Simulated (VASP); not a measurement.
A convergence study with VASP on Lu (space group no. 194 when undisturbed): only EDIFF, the threshold in eV at which the self-consistency loop stops, is varied. All else stays as given below, so the limit is that of these other settings. One atom is moved off its site, so that forces are finite.

```yaml
crystal:
  lattice:
    - [1.74125, -3.01593, 0.00000]
    - [1.74125, 3.01593, 0.00000]
    - [0.00000, 0.00000, 5.52225]
  atoms:
    - { symbol: Lu, position: [0.33333, 0.66667, 0.25905] }
    - { symbol: Lu, position: [0.66667, 0.33333, 0.75000] }
```

Computed with PBE GGA, VASP's PBE PAW potentials (set 64) (plane waves; VASP). The last row used: 300 eV cut-off, 11×11×6 Γ-centred mesh, Gaussian smearing of 0.10 eV, potentials Lu_3.

```tsv
setting	E (eV/atom)	pressure (GPa)	largest force (eV/Å)	irreducible k-points
EDIFF = 1E-01	-4.4375	-7.76	0.022	84
EDIFF = 1E-02	-4.4494	1.77	0.273	84
EDIFF = 1E-03	-4.4495	1.46	0.225	84
EDIFF = 1E-04	-4.4495	0.65	0.221	84
EDIFF = 1E-05	-4.4495	0.65	0.221	84
EDIFF = 1E-06	-4.4495	0.66	0.221	84
EDIFF = 1E-07	-4.4495	0.66	0.221	84
EDIFF = 1E-08	-4.4495	0.66	0.222	84
EDIFF = 1E-10	-4.4495	0.66	0.221	84
```

Left out are rungs that failed or repeat a setting and relaxations that didn't move; long series are thinned to 24 rows.

The structure is a typed hcp Lu crystal, whose space group falls from no. 194 to no. 164 with the moved atom. The cell was not relaxed at this level.
